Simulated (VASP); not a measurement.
Data:

```yaml
crystal:
  lattice:
    - [0.00000, 2.93877, 2.93877]
    - [2.93877, 0.00000, 2.93877]
    - [2.93877, 2.93877, 0.00000]
  atoms:
    - { symbol: In, position: [0.00000, 0.00000, 0.00000] }
    - { symbol: P, position: [0.25000, 0.25000, 0.25000] }
```

These are PBEsol GGA, VASP's PBE PAW potentials (set 64) (plane waves; VASP 6.6.1) values and carry that method's errors. Settings: 480 eV cut-off, 8×8×8 Γ-centred mesh, Gaussian smearing of 0.050 eV, potentials In_d P.

Stress in GPa, positive for a compressed cell; the cube axes lie along x, y and z, and the ions stay on their sites.

```tsv
strain	σxx	σyy	σzz
none	0.01	0.01	0.01
εxx = +1.5 %, εyy = +1.5 %	-2.05	-2.05	-1.44
εxx = +2.0 %, εyy = +2.0 %, εzz = +2.0 %	-3.44	-3.44	-3.44
```

Q: Fit C11 and C12 to these rows, and predict the stress for εxx = +3.0 %, εzz = +3.0 %.

A: Least squares on Δσ_i = −C11 ε_i − C12 (ε_j + ε_k) over all components shown gives C11 = 85 GPa and C12 = 45 GPa, and so σxx, σyy, σzz = -3.90, -2.68, -3.90 GPa. The run gave -3.85, -2.64, -3.85 GPa; the difference holds the non-linear terms and numerical noise. The fitted constants are effective ones for stretches of 1.5 to 2 %; as the crystal softens when stretched, they lie below the elastic constants at zero strain.

Left out are shears, moved atoms, failed runs and, from the fit, strains over 2.5 %.

The compound is InP in the zinc blende structure.
